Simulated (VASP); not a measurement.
Consider the following.

```
CELL_PARAMETERS angstrom
      0.00000     3.30939     3.30939
      3.30939     0.00000     3.30939
      3.30939     3.30939     0.00000
ATOMIC_POSITIONS crystal
  Sn 0.00000 0.00000 0.00000
  Sn 0.25000 0.25000 0.25000
```

All values below come from PBE GGA, VASP's PBE PAW potentials (set 64) (plane waves; VASP). Run with 400 eV cut-off, 5×5×5 Γ-centred mesh, Gaussian smearing of 0.050 eV, potentials Sn_d.

### Question
The ions, cell shape and volume are relaxed. Which structure does the run end with?

### Answer

```
CELL_PARAMETERS angstrom
      0.00000     3.32974     3.32974
      3.32974     0.00000     3.32974
      3.32974     3.32974     0.00000
ATOMIC_POSITIONS crystal
  Sn 0.00000 0.00000 0.00000
  Sn 0.25000 0.25000 0.25000
```
Space group Fd-3m (227), at a tolerance of 0.03 Å.

### Question
How do energy and volume change from the first to the last step?

### Answer
The energy (σ→0) changes by -1.5 meV/atom and the volume by +1.9 %, in 3 ionic steps.

The compound is Sn in the diamond structure, grey tin, stable below 13 °C. This run relaxes it. Symmetry was kept, so distortions that lower it aren't found. The k-mesh is coarse (spacing up to 0.33 per Å, 2π included), so the numbers may not be converged in it.
